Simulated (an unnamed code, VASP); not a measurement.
## B3C in VASP and in the unnamed code

```
CELL_PARAMETERS angstrom
3.38612 0.00000 0.00000
0.00000 3.38612 0.00000
0.00000 0.00000 3.38612
ATOMIC_POSITIONS crystal
B 0.50000 0.00000 0.00000
B 0.00000 0.50000 0.00000
B 0.00000 0.00000 0.50000
C 0.50000 0.50000 0.50000
```

Alike in both runs: task relaxation of cell and atoms; functional PBE; k mesh 6 × 6 × 6; occupations gaussian, width 0.1 eV; no spin polarisation.

|  | VASP | unnamed code |
| --- | --- | --- |
| version | VASP 6.6.1 | unnamed code |
| potentials or method | VASP PAW PBE potentials, release 64 (B, C) | scalar-relativistic, plane waves, PAW |
| plane-wave cutoff (eV) | 600 | 420 |
| valence electrons in the cell | 13 | 13 |

```csv
,VASP,unnamed code,unnamed code less VASP
"gap on the k mesh at the Fermi level, each at its own relaxed structure (eV)",none,none,-
relaxed volume (Å³/atom),6.14,6.13,-0.005
relaxed cell length with the largest relative difference (Å),2.906,2.906,-0.0008
energy change over the relaxation (meV/atom),-630,-628,+2.5
```

A gap of «none» marks a metal or a gap that the smearing closes.

Caveats: the volume moved by over 15 % (VASP).

How long it took:

- unnamed code: 5.1 s of wall time on 1 thread of an Arm Neoverse V2, started by `dft run input.yaml --threads 1 --pin off --max-ram 2560MiB --backend cpu --events-out ev --progress --plain --runs-dir out`.

Each run was timed once on a shared host, so it is rough. The unnamed code's time covers its whole relaxation, of 9 steps. The unnamed code was a development build.
